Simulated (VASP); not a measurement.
These are PBEsol GGA, VASP's PBE PAW potentials (set 64) (plane waves; VASP 6.6.1) values and carry that method's errors.

VASP input:

File POSCAR:
```
HgO
1
    6.8447130000     0.0000000000     0.0000000000
    0.0000000000     5.6877350000     0.0000000000
    0.0000000000     0.0000000000     3.6646790000
Hg O
4 4
Direct
  0.6103230000   0.7538650000   0.7558570000
  0.3912940000   0.2452590000   0.2480860000
  0.8769910000   0.2566070000   0.2407700000
  0.1192440000   0.7561950000   0.7334090000
  0.8647410000   0.7524220000   0.0874300000
  0.1386130000   0.2470420000   0.9159810000
  0.6445020000   0.2494440000   0.5893760000
  0.3542920000   0.7391670000   0.4290900000
```

**KPOINTS**
```
Automatic mesh
0
Gamma
3 3 5
0 0 0
```

**INCAR**
```
LASPH = T
ISMEAR = 0   ! Gaussian
ALGO = Normal   ! blocked Davidson
GGA = PS
LWAVE = F
LMAXMIX = 6   ! l cut-off of mixed one-centre charges
SIGMA = 0.01   ! width (eV)
ENCUT = 400   ! plane-wave cut-off (eV)
LCHARG = F
LREAL = F
NELM = 100   ! most electronic steps
PREC = Accurate
SYSTEM = HgO
ISIF = 2
EDIFF = 1E-6
```

POTCAR, in this order: Hg O (PBE.64 set). Program: vasp_std.

At this cut-off the stress carries a Pulay error, which pulls relaxed volumes low.

Predict the energy per atom (σ→0), pressure, largest force.

```yaml
energy per atom (σ→0): -3.145 eV/atom
pressure: -9.21 GPa
largest_force: 2.774 eV/Å
```

### OSZICAR
```
...
DAV:  10    -0.251629873465E+02    0.88936E-02   -0.90262E-02  2107   0.155E+00    0.346E-01
DAV:  11    -0.251631200650E+02   -0.13272E-03   -0.83098E-03  2117   0.542E-01    0.185E-01
DAV:  12    -0.251631210857E+02   -0.10207E-05   -0.11442E-03  2318   0.194E-01    0.853E-02
DAV:  13    -0.251631351890E+02   -0.14103E-04   -0.18830E-04  2303   0.864E-02    0.399E-02
DAV:  14    -0.251631372455E+02   -0.20566E-05   -0.54122E-05  2280   0.444E-02    0.126E-02
DAV:  15    -0.251631391047E+02   -0.18592E-05   -0.12586E-05  1933   0.205E-02    0.565E-03
DAV:  16    -0.251631391032E+02    0.15243E-08   -0.11881E-06  1097   0.683E-03
   1 F= -.25163139E+02 E0= -.25163139E+02  d E =-.160500E-11
```

The structure comes from a computed database's HgO entry (Pnma); how it stands against other phases isn't given here. The cell was not relaxed at this level, atoms are displaced from their ideal sites.
